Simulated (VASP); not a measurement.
**Si: single point with LDA**

Crystal: Si.

```
Si
1.0
     2.42531    0.00000    0.00000
    -1.21265    2.10038    0.00000
     0.00000    0.00000    4.11590
Si
2
Direct
  0.33333 0.66667 0.25000
  0.66667 0.33333 0.75000
```

This isn't the form of Si at room conditions, which is diamond.

| Property | Result |
| --- | --- |
| Program | VASP 6.6.1 |
| Task | single point |
| Functional | LDA |
| Potentials or basis | VASP PAW LDA potentials, release 64 (Si) |
| Cutoff | 520 eV |
| k mesh | 15 × 15 × 8 |
| Occupations | fermi-dirac, width 0.1 eV |
| Spin | no spin polarisation |

```yaml
Pressure: 49.3 GPa
Band_gap_on_the_k_mesh: zero (bands 4 and 5 overlap by 15.38 eV)
```

Stress tensor (GPa, compression positive):
```
49.26  0.00  0.00
 0.00 49.26  0.00
 0.00  0.00 49.37
```

Levels at points of the mesh, in eV from the Fermi level:
| k point | band 1 | band 2 | band 3 | band 4 | band 5 | band 6 | band 7 | band 8 | band 9 |
| --- | --- | --- | --- | --- | --- | --- | --- | --- | --- |
| (0.00, 0.00, 0.00) | -17.60 | -9.31 | -9.20 | 11.63 | 11.63 | 11.97 | 11.99 | 11.99 | 14.26 |
| (0.00, 0.00, 0.50) | -15.48 | -15.48 | 0.67 | 0.67 | 12.97 | 12.97 | 12.97 | 12.97 | 14.22 |

Run time: 25 s on 1 thread of Intel(R) Xeon(R) Platinum 8488C (Sapphire Rapids), with other jobs on the host, peak memory 0.13 GiB.

Caveat: the cell stands under pressure.
